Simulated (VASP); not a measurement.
# GaAs: what each functional gives, and what it costs, part 4 of 8

Which functional reproduces the measured band gap of GaAs, and what does it cost? LASPH is on for some levels and off for others; the table marks which. The start is a cell from a database of measured crystal structures.

VASP 6.6.1, plane waves and PAW; the level of theory is named at each step.

Still holding for the runs below: Spin-orbit coupling is off here; it would split degenerate levels, and it lifts a valence top of As p states by about 0.1 eV.

So far, least gap on mesh and path (eV): step 2 (bands, level LDA, k 4×4×4) 0.319; step 3 (bands, level PBE, k 4×4×4) 0.505; step 4 (bands, level r2SCAN, k 4×4×4) 0.991; step 5 (bands, level TB-mBJ, k 4×4×4) 1.65; step 6 (bands, level LAK, k 4×4×4) 1.49.

## (7) Bands with SCAN, k 4×4×4

This step: SCAN; plane waves and PAW (Ga_d, As) (VASP 6.6.1).

SCAN adds the kinetic-energy density; it is numerically more delicate than r2SCAN.

INCAR

```
SYSTEM = GaAs
PREC = Accurate
ENCUT = 400
EDIFF = 1E-06
NELM = 100
ISMEAR = 0
SIGMA = 0.02
LREAL = .FALSE.
ALGO = Normal
METAGGA = SCAN
LASPH = .TRUE.
NBANDS = 21
LORBIT = 11
LWAVE = .FALSE.
LCHARG = .FALSE.
KPAR = 4
```

POSCAR

```
GaAs
1.0
    0.0000000000      2.8268500000      2.8268500000
    2.8268500000      0.0000000000      2.8268500000
    2.8268500000      2.8268500000      0.0000000000
Ga As
1 1
Direct
    0.0000000000      0.0000000000      0.0000000000
    0.2500000000      0.2500000000      0.2500000000
```

KPOINTS

```
Automatic mesh
0
Gamma
4 4 4
0 0 0
```

KPOINTS_OPT

```
Line mode
16
Line-mode
Reciprocal
  0.00000000   0.00000000   0.00000000 GAMMA
  0.50000000   0.00000000   0.50000000 X

  0.50000000   0.00000000   0.50000000 X
  0.50000000   0.25000000   0.75000000 W

  0.50000000   0.25000000   0.75000000 W
  0.37500000   0.37500000   0.75000000 K

  0.37500000   0.37500000   0.75000000 K
  0.00000000   0.00000000   0.00000000 GAMMA

  0.00000000   0.00000000   0.00000000 GAMMA
  0.50000000   0.50000000   0.50000000 L

  0.50000000   0.50000000   0.50000000 L
  0.62500000   0.25000000   0.62500000 U

  0.62500000   0.25000000   0.62500000 U
  0.50000000   0.25000000   0.75000000 W

  0.50000000   0.25000000   0.75000000 W
  0.50000000   0.50000000   0.50000000 L

  0.50000000   0.50000000   0.50000000 L
  0.37500000   0.37500000   0.75000000 K

  0.62500000   0.25000000   0.62500000 U
  0.50000000   0.00000000   0.50000000 X
```

Potentials, in the order of the species: Ga_d and As (PBE family, release 64).

On the command line:

```sh
mpirun -np 4 vasp_std
```

Numbers of over 12 decimals in the logs are rounded to 6 here.

The program printed:

```text
[... set-up lines as in an earlier step ...]
 entering main loop
       N       E                     dE             d eps       ncg     rms          rms(c)
DAV:   1     0.740599593928E+02    0.74060E+02   -0.73050E+03   356   0.104E+03
DAV:   2    -0.283786676712E+02   -0.10244E+03   -0.94184E+02   369   0.288E+02
DAV:   3    -0.389613151923E+02   -0.10583E+02   -0.10501E+02   386   0.667E+01
DAV:   4    -0.391495085174E+02   -0.18819E+00   -0.18813E+00   411   0.944E+00
[...]
DAV:  14    -0.371232401053E+02   -0.25305E-05   -0.66146E-07   243   0.989E-03    0.103E-03
DAV:  15    -0.371232424188E+02   -0.23135E-05   -0.14707E-07   208   0.417E-03    0.796E-04
DAV:  16    -0.371232419122E+02    0.50651E-06   -0.17792E-08   193   0.127E-03
   1 F= -.37123242E+02 E0= -.37123242E+02  d E =-.418815E-11
 Start KPOINTS_OPT (optional k-point list driver)
k-point batch [1-8\160]
       N       E                     dE             ncg
DAV:   1    -0.390838722055E+02   -0.81009E+03      351
DAV:   2    -0.854760450193E+03   -0.81568E+03      366
DAV:   3    -0.938533490743E+03   -0.83773E+02      361
DAV:   4    -0.940075555268E+03   -0.15421E+01      411
DAV:   5    -0.940091204695E+03   -0.15649E-01      392
DAV:   6    -0.940091569435E+03   -0.36474E-03      436
DAV:   7    -0.940091580297E+03   -0.10862E-04      373
DAV:   8    -0.940091580752E+03   -0.45517E-06      306
[...]
k-point batch [153-160\160]
       N       E                     dE             ncg
DAV:   1    -0.172801003513E+03   -0.48540E+04      377
DAV:   2    -0.975254506579E+03   -0.80245E+03      346
DAV:   3    -0.105424858328E+04   -0.78994E+02      420
DAV:   4    -0.105565405747E+04   -0.14055E+01      411
DAV:   5    -0.105566840871E+04   -0.14351E-01      392
DAV:   6    -0.105566890305E+04   -0.49434E-03      483
DAV:   7    -0.105566891000E+04   -0.69455E-05      404
DAV:   8    -0.105566891028E+04   -0.28288E-06      342
```

Wall time 2.6 min (4 MPI ranks of AMD EPYC 7R43, shared host); peak memory 0.49 GiB; 10 min of CPU time.

From OUTCAR (step 7):

```text
  Total        0.1693866      0.1693866      0.1693866      0.0000000      0.0000000      0.0000000
  in kB        6.0069146      6.0069146      6.0069146      0.0000000      0.0000000      0.0000000
  external PRESSURE =       6.0069146 kB  Pullay stress =       0.0000000 kB

 POSITION                                       TOTAL-FORCE (eV/Angst)
 -----------------------------------------------------------------------------------
      0.00000      0.00000      0.00000         0.000000     -0.000000     -0.000000
      1.41342      1.41342      1.41342        -0.000000      0.000000      0.000000
 -----------------------------------------------------------------------------------
    total drift:                                0.000148      0.000148      0.000148

  FREE ENERGIE OF THE ION-ELECTRON SYSTEM (eV)
  ---------------------------------------------------
  free  energy   TOTEN  =       -37.1232419122 eV

  energy  without entropy=      -37.1232419122  energy(sigma->0) =      -37.12324191

[... 2 parts as in an earlier step ...]

[... 1 further part left out ...]
[key lines of the parts left out:]
E-fermi :   3.8119
```

The electronic bands at the labelled points (eV, zero at the valence-band top; v1 is the highest filled band, c1 the lowest empty one):

| point | v3 | v2 | v1 | c1 | c2 | c3 | c4 |
| --- | --- | --- | --- | --- | --- | --- | --- |
| Γ | 0.00 | 0.00 | 0.00 | 0.74 | 3.93 | 3.93 | 3.93 |
| 0.47 of the way | -3.92 | -1.63 | -1.63 | 2.28 | 3.58 | 6.66 | 6.66 |
| X | -7.09 | -2.79 | -2.79 | 1.63 | 1.86 | 10.73 | 10.73 |
| 0.53 of the way | -6.99 | -3.30 | -3.20 | 2.89 | 3.13 | 8.36 | 8.59 |
| W | -6.90 | -3.65 | -3.47 | 4.97 | 4.99 | 5.72 | 6.33 |
| 0.47 of the way | -6.89 | -3.87 | -2.94 | 3.30 | 5.02 | 6.88 | 7.31 |
| K | -6.90 | -3.99 | -2.36 | 2.16 | 4.93 | 8.38 | 8.49 |
| 0.47 of the way | -4.96 | -2.74 | -0.82 | 2.98 | 5.21 | 5.23 | 5.96 |
| Γ | 0.00 | 0.00 | 0.00 | 0.74 | 3.93 | 3.93 | 3.93 |
| 0.47 of the way | -3.98 | -0.65 | -0.65 | 1.71 | 4.80 | 4.80 | 6.01 |
| L | -6.88 | -1.20 | -1.20 | 1.19 | 4.90 | 4.90 | 8.16 |
| 0.53 of the way | -6.75 | -3.24 | -1.75 | 2.62 | 5.10 | 6.32 | 7.82 |
| U | -6.90 | -3.99 | -2.36 | 2.16 | 4.93 | 8.38 | 8.49 |
| 0.47 of the way | -6.89 | -3.90 | -2.83 | 3.06 | 5.00 | 7.10 | 7.50 |
| W | -6.90 | -3.65 | -3.47 | 4.97 | 4.99 | 5.72 | 6.33 |
| 0.47 of the way | -6.73 | -3.45 | -2.12 | 3.41 | 4.43 | 6.80 | 8.10 |
| L | -6.88 | -1.20 | -1.20 | 1.19 | 4.90 | 4.90 | 8.16 |
| 0.53 of the way | -6.75 | -3.24 | -1.75 | 2.62 | 5.10 | 6.32 | 7.82 |
| K | -6.90 | -3.99 | -2.36 | 2.16 | 4.93 | 8.38 | 8.49 |
| jump to U | -6.90 | -3.99 | -2.36 | 2.16 | 4.93 | 8.38 | 8.49 |
| 0.47 of the way | -7.03 | -3.38 | -2.66 | 1.86 | 2.91 | 9.60 | 9.83 |
| X | -7.09 | -2.79 | -2.79 | 1.63 | 1.86 | 10.73 | 10.73 |

Of the projections kept (Ga, As), the largest for each band there; the rest of the weight can lie on other orbitals:

| point | v3 | v2 | v1 | c1 | c2 | c3 | c4 |
| --- | --- | --- | --- | --- | --- | --- | --- |
| Γ | As 0.74 | As 0.74 | As 0.74 | Ga 0.54 | Ga 0.78 | Ga 0.78 | Ga 0.78 |
| X | Ga 0.74 | As 0.61 | As 0.61 | Ga 0.64 | Ga 0.62 | Ga 0.57 | Ga 0.57 |
| W | Ga 0.75 | As 0.63 | As 0.57 | As 0.57 | As 0.72 | Ga 0.72 | Ga 0.74 |
| K | Ga 0.73 | As 0.60 | As 0.62 | Ga 0.63 | As 0.54 | Ga 0.58 | Ga 0.55 |
| Γ | As 0.74 | As 0.74 | As 0.74 | Ga 0.54 | Ga 0.78 | Ga 0.78 | Ga 0.78 |
| L | Ga 0.62 | As 0.66 | As 0.66 | Ga 0.62 | Ga 0.67 | Ga 0.67 | As 0.56 |

The electronic bands as a text plot (rows in eV, shown from -7.1 to 6.7 only):

```
    6.5 |            ++   ++          +          ++ ++     +
    5.9 |   +         +  + +++++            ++    ++  +     +
    5.3 |  +          ++     +       +     +  +  +     + +++ +
    4.7 | +          ++ +     + +   +++++++++  ++ +++ +++++
    4.1 |+                     ++++++            + +++        +
    3.6 | + ++      +  +
    3.0 |  +  +            ++++                 +    +
    2.4 | +++  +   +    +++    +            ++++      +   ++++ +
    1.8 |    ++++++             +   +++    +           + +    +++
    1.3 |+                       + +   ++++             +
    0.7 |                         +
    0.1 |*                      ****
   -0.5 |**                   ****  **
   -1.0 |  *                **     *  *****             **
   -1.6 | * **             *  ***          **         ** ***
   -2.2 |  *  *         ***         *      * ***     *    * **
   -2.8 |      ****    *     *              *   *  ** *       ***
   -3.3 |   *      ****     *  *     *           **  *     *   *
   -3.9 |             ******  *              ********       ***
   -4.5 |    *                        *
   -5.1 |     *              *
   -5.6 |                   *          *
   -6.2 |      *           *            *
   -6.8 |       ***********              ************************
         Γ       X    W  K        Γ      L     U  W     L   K|U X
```

The gap is 0.74 eV, direct at Γ. Against LDA that is +0.42 eV; this run took 4.4 times the core time. The direct gap lies -0.67 eV from the measured 1.41 eV.

## (8) Starting orbitals for the hybrid

This step: PBE; plane waves and PAW (Ga_d, As) (VASP 6.6.1).

A hybrid converges badly from random orbitals, so a cheap semilocal run writes a WAVECAR on the same mesh first.

INCAR

```
SYSTEM = GaAs
PREC = Accurate
ENCUT = 400
EDIFF = 1E-05
NELM = 100
ISMEAR = 0
SIGMA = 0.02
LREAL = .FALSE.
ALGO = Normal
GGA = PE
NBANDS = 15
LORBIT = 11
LWAVE = .TRUE.
LCHARG = .FALSE.
KPAR = 4
```

POSCAR is that of step 7.

KPOINTS is that of step 7.

On the command line:

```sh
mpirun -np 4 vasp_std
```

The program printed:

```text
[... set-up lines as in an earlier step ...]
 entering main loop
       N       E                     dE             d eps       ncg     rms          rms(c)
DAV:   1     0.759613852225E+02    0.75961E+02   -0.81346E+03   240   0.144E+03
DAV:   2    -0.242625681750E+01   -0.78388E+02   -0.75415E+02   268   0.280E+02
DAV:   3    -0.817085561376E+01   -0.57446E+01   -0.57241E+01   317   0.639E+01
DAV:   4    -0.825547972965E+01   -0.84624E-01   -0.84617E-01   298   0.845E+00
DAV:   5    -0.825692637596E+01   -0.14466E-02   -0.14465E-02   317   0.926E-01    0.298E+00
DAV:   6    -0.808844035271E+01    0.16849E+00   -0.25246E-01   352   0.873E+00    0.180E+00
DAV:   7    -0.806623510090E+01    0.22205E-01   -0.80592E-02   312   0.204E+00    0.591E-01
DAV:   8    -0.806773436128E+01   -0.14993E-02   -0.12827E-02   282   0.138E+00    0.115E-01
DAV:   9    -0.806826099628E+01   -0.52663E-03   -0.12133E-03   268   0.457E-01    0.543E-02
DAV:  10    -0.806835577393E+01   -0.94778E-04   -0.96662E-05   325   0.102E-01    0.299E-02
DAV:  11    -0.806842489061E+01   -0.69117E-04   -0.98049E-05   240   0.809E-02    0.361E-03
DAV:  12    -0.806842501298E+01   -0.12237E-06   -0.18507E-06   232   0.196E-02
   1 F= -.80684250E+01 E0= -.80684250E+01  d E =-.357164E-25
 writing wavefunctions
```

Elapsed: 5 s, on 4 MPI ranks; peak memory 0.46 GiB; 17 s of CPU time.

Parts of OUTCAR (step 8):

```text
   k-points           NKPTS =      8   k-points in BZ     NKDIM =      8   number of bands    NBANDS=     15

   NELECT =      18.0000    total number of electrons

 E-fermi :   4.1250

 k-point     1 :       0.0000    0.0000    0.0000
  band No.  band energies     occupation
    ...
      5     -10.8055      2.00000
      6      -8.7488      2.00000
      7       3.9821      2.00000
      8       3.9821      2.00000
      9       3.9821      2.00000
     10       4.4876      0.00000
     11       7.6713      0.00000
     12       7.6713      0.00000
     13       7.6713      0.00000
     14      11.5588      0.00000
    ...

  Total        0.9959812      0.9959812      0.9959812      0.0000000     -0.0000000      0.0000000
  in kB       35.3202246     35.3202246     35.3202246      0.0000000     -0.0000000      0.0000000
  external PRESSURE =      35.3202246 kB  Pullay stress =       0.0000000 kB

 POSITION                                       TOTAL-FORCE (eV/Angst)
 -----------------------------------------------------------------------------------
      0.00000      0.00000      0.00000        -0.000000     -0.000000      0.000000
      1.41342      1.41342      1.41342         0.000000      0.000000     -0.000000
 -----------------------------------------------------------------------------------
    total drift:                                0.000003      0.000003      0.000003

  FREE ENERGIE OF THE ION-ELECTRON SYSTEM (eV)
  ---------------------------------------------------
  free  energy   TOTEN  =        -8.0684250130 eV

  energy  without entropy=       -8.0684250130  energy(sigma->0) =       -8.06842501

[... 8 parts as in an earlier step ...]

[... 8 further parts left out ...]
```

The gap is read on the k-mesh alone, so it is an upper bound where the band edges lie off the mesh.

A gap read on the k-mesh alone can miss the band edges.

Numbers from this step:

```
SCF cycles                     : 12
bands                          : 15
free energy (TOTEN)            : -8.068 eV
Fermi energy                   : 4.125 eV
pressure                       : 3.532 GPa
gap on the k-mesh              : 0.5055 eV
least direct gap on the k-mesh : 0.5055 eV
```

## (9) Bands with HSE06, k 4×4×4

This step: HSE06; plane waves and PAW (Ga_d, As) (VASP 6.6.1).

HSE06 mixes in a quarter of exact exchange at short range, at far higher cost; in semiconductors this cures much of the gap error, while metals seldom gain.

INCAR

```
SYSTEM = GaAs
PREC = Accurate
ENCUT = 400
EDIFF = 1E-06
NELM = 100
ISMEAR = 0
SIGMA = 0.02
LREAL = .FALSE.
ALGO = Normal
LHFCALC = .TRUE.
AEXX = 0.25
GGA = PE
HFSCREEN = 0.2
LASPH = .TRUE.
NBANDS = 15
PRECFOCK = Fast
LORBIT = 11
LWAVE = .FALSE.
LCHARG = .FALSE.
KPAR = 4
```

POSCAR is that of step 8.

KPOINTS is that of step 8.

Edit KPOINTS_OPT of step 7 so:

```diff
@@ -1,3 +1,3 @@
 Line mode
-16
+6
 Line-mode
```

The WAVECAR or CHGCAR of an earlier step is read.

On the command line:

```sh
mpirun -np 4 vasp_std
```

The program printed:

```text
[banner, memory and clock lines left out]
running    4 mpi-ranks, on    1 nodes
[...]
LDA part: xc-table for (Slater+PW92), standard interpolation
 found WAVECAR, reading the header
 POSCAR, INCAR and KPOINTS ok, starting setup
[...]
reading WAVECAR
 the WAVECAR file was read successfully
 initial charge from wavefunction
 entering main loop
       N       E                     dE             d eps       ncg     rms          rms(c)
DAV:   1    -0.974424957774E+01   -0.97442E+01   -0.71402E-01   367   0.162E+01    0.224E+00
DAV:   2    -0.974114916278E+01    0.31004E-02   -0.49190E-02   343   0.350E+00    0.152E+00
DAV:   3    -0.973906618085E+01    0.20830E-02   -0.53644E-03   324   0.124E+00    0.897E-01
DAV:   4    -0.973855273381E+01    0.51345E-03   -0.76321E-04   318   0.306E-01    0.505E-01
[...]
DAV:   8    -0.973834503547E+01    0.54484E-05   -0.17181E-06   282   0.105E-02    0.510E-02
DAV:   9    -0.973834321495E+01    0.18205E-05   -0.60600E-07   141   0.546E-03    0.284E-02
DAV:  10    -0.973834270554E+01    0.50942E-06   -0.30654E-07   141   0.410E-03
   1 F= -.97383427E+01 E0= -.97383427E+01  d E =-.877448E-31
 Start KPOINTS_OPT (optional k-point list driver)
k-point batch [1-8\60]
       N       E                     dE             ncg
DAV:   1    -0.384310238094E+03   -0.29989E+04      240
DAV:   2    -0.115956782043E+04   -0.77526E+03      268
DAV:   3    -0.121908252648E+04   -0.59515E+02      303
DAV:   4    -0.122063482930E+04   -0.15523E+01      297
DAV:   5    -0.122065360271E+04   -0.18773E-01      331
DAV:   6    -0.122065403612E+04   -0.43341E-03      350
DAV:   7    -0.122065404223E+04   -0.61043E-05      315
DAV:   8    -0.122065404235E+04   -0.12241E-06      253
[...]
k-point batch [57-60\60]
       N       E                     dE             ncg
DAV:   1     0.210293220644E+04   -0.27160E+04      120
DAV:   2     0.172675443962E+04   -0.37618E+03      120
DAV:   3     0.169784990954E+04   -0.28905E+02      155
DAV:   4     0.169724103089E+04   -0.60888E+00      149
DAV:   5     0.169723463206E+04   -0.63988E-02      162
DAV:   6     0.169723445776E+04   -0.17430E-03      179
DAV:   7     0.169723445582E+04   -0.19423E-05      146
DAV:   8     0.169723445577E+04   -0.44759E-07      130
```

Wall time 7 min (4 MPI ranks); peak memory 0.9 GiB.

OUTCAR, selected parts (step 9):

```text
 POSITION                                       TOTAL-FORCE (eV/Angst)
 -----------------------------------------------------------------------------------
      0.00000      0.00000      0.00000        -0.000000     -0.000000     -0.000000
      1.41342      1.41342      1.41342         0.000000      0.000000      0.000000
 -----------------------------------------------------------------------------------
    total drift:                               -0.000016     -0.000024     -0.000021

  FREE ENERGIE OF THE ION-ELECTRON SYSTEM (eV)
  ---------------------------------------------------
  free  energy   TOTEN  =        -9.7383427055 eV

  energy  without entropy=       -9.7383427055  energy(sigma->0) =       -9.73834271

[... 1 part as in an earlier step ...]

[... 2 further parts left out ...]
[key lines of the parts left out:]
E-fermi :   3.6688
```

The k-mesh is coarse for exact exchange; levels may shift by about 0.1 eV on a finer one.

Electronic bands along the path, in eV, zero at the valence-band top; v1 is the highest filled band, c1 the lowest empty one:

| point | v3 | v2 | v1 | c1 | c2 | c3 | c4 |
| --- | --- | --- | --- | --- | --- | --- | --- |
| Γ | 0.00 | 0.00 | 0.00 | 1.49 | 4.57 | 4.57 | 4.57 |
| 0.60 of the way | -5.17 | -2.19 | -2.19 | 2.42 | 3.74 | 8.56 | 8.56 |
| X | -7.37 | -2.90 | -2.90 | 2.11 | 2.38 | 11.55 | 11.55 |
| 0.60 of the way | -7.23 | -3.52 | -3.37 | 3.70 | 3.99 | 8.62 | 8.88 |
| W | -7.15 | -3.81 | -3.58 | 5.49 | 5.66 | 6.43 | 6.89 |
| 0.40 of the way | -7.15 | -4.00 | -3.15 | 4.10 | 5.64 | 7.34 | 7.76 |
| K | -7.15 | -4.16 | -2.44 | 2.68 | 5.54 | 9.12 | 9.21 |
| 0.40 of the way | -5.62 | -3.23 | -1.06 | 3.66 | 6.20 | 6.25 | 6.58 |
| Γ | 0.00 | 0.00 | 0.00 | 1.49 | 4.57 | 4.57 | 4.57 |
| 0.40 of the way | -3.43 | -0.53 | -0.53 | 2.46 | 5.31 | 5.31 | 6.11 |
| L | -7.19 | -1.23 | -1.23 | 1.82 | 5.49 | 5.49 | 8.69 |
| 0.60 of the way | -7.01 | -3.60 | -1.91 | 3.16 | 6.04 | 7.29 | 8.16 |
| U | -7.15 | -4.16 | -2.44 | 2.68 | 5.54 | 9.12 | 9.21 |
| 0.40 of the way | -7.15 | -4.09 | -2.82 | 3.38 | 5.59 | 8.01 | 8.36 |
| W | -7.15 | -3.81 | -3.58 | 5.49 | 5.66 | 6.43 | 6.89 |
| 0.40 of the way | -6.99 | -3.78 | -2.40 | 4.27 | 5.05 | 7.47 | 8.83 |
| L | -7.19 | -1.23 | -1.23 | 1.82 | 5.49 | 5.49 | 8.69 |
| 0.60 of the way | -7.01 | -3.60 | -1.91 | 3.16 | 6.04 | 7.29 | 8.16 |
| K | -7.15 | -4.16 | -2.44 | 2.68 | 5.54 | 9.12 | 9.21 |
| jump to U | -7.15 | -4.16 | -2.44 | 2.68 | 5.54 | 9.12 | 9.21 |
| 0.40 of the way | -7.29 | -3.62 | -2.73 | 2.39 | 3.70 | 10.20 | 10.40 |
| X | -7.37 | -2.90 | -2.90 | 2.11 | 2.38 | 11.55 | 11.55 |

Of the projections kept (Ga, As), the largest for each band there; the rest of the weight can lie on other orbitals:

| point | v3 | v2 | v1 | c1 | c2 | c3 | c4 |
| --- | --- | --- | --- | --- | --- | --- | --- |
| Γ | As 0.74 | As 0.74 | As 0.74 | Ga 0.53 | Ga 0.78 | Ga 0.78 | Ga 0.78 |
| X | Ga 0.73 | As 0.62 | As 0.62 | Ga 0.63 | Ga 0.64 | Ga 0.57 | Ga 0.57 |
| W | Ga 0.74 | As 0.63 | As 0.57 | As 0.72 | As 0.55 | Ga 0.71 | Ga 0.73 |
| K | Ga 0.72 | As 0.60 | As 0.62 | Ga 0.63 | As 0.53 | Ga 0.56 | Ga 0.55 |
| Γ | As 0.74 | As 0.74 | As 0.74 | Ga 0.53 | Ga 0.78 | Ga 0.78 | Ga 0.78 |
| L | Ga 0.61 | As 0.66 | As 0.66 | Ga 0.62 | Ga 0.67 | Ga 0.67 | As 0.55 |

The electronic bands as a text plot (rows in eV, shown from -7.4 to 4.6 only):

```
    4.3 |+  +          +         ++                 +
    3.8 | ++ ++     +       ++
    3.3 |   +      +      ++  ++             +  +    ++    +
    2.8 | ++   ++ ++    ++      +           + ++          + ++ +
    2.3 |    ++++++                +++++   +           + +    +++
    1.8 |                               +++             +
    1.3 |+                       ++
    0.8 |
    0.3 |
   -0.2 |*                      *****
   -0.7 | **                  ***    ***
   -1.2 |   *               **          ****           ***
   -1.7 | **              **  ***  **      **        *** **
   -2.1 |    **                              **            **
   -2.6 |      **       **                  *  **   *     *  ****
   -3.1 |   *    ****  *    **                     * **        **
   -3.6 |           ***              *       *   ** *      *
   -4.1 |              *****  **              ***  *        ***
   -4.6 |
   -5.1 |    **                       **
   -5.6 |                   **
   -6.1 |
   -6.6 |      **         **            *
   -7.1 |        *********               ************************
         Γ       X    W  K        Γ      L     U  W     L   K|U X
```

The gap is 1.49 eV, direct at Γ. Against LDA that is +1.17 eV; this run took 12 times the core time, on fewer points of the path. The direct gap lies +0.08 eV from the measured 1.41 eV.

[end of part 4 of 8]

[Lines on the potential files, build, host, timing and source positions are cut from VASP's logs without a mark.]

[Logs are printed without paths, hosts, clocks, repeated set-up lines and the standing remarks that a program may print on its own settings, such as how far it seeks lower states.]

[Hosts, paths, dates, database ids (printed as entryN), source tags and the programs' standing remarks are cut or masked in the printed files.]

[A measured line is paired with the nearest computed mode of its activity, which favours agreement.]

[In band tables of VASP the shares of atoms and orbitals are scaled to a sum of 1 inside the atoms' spheres.]
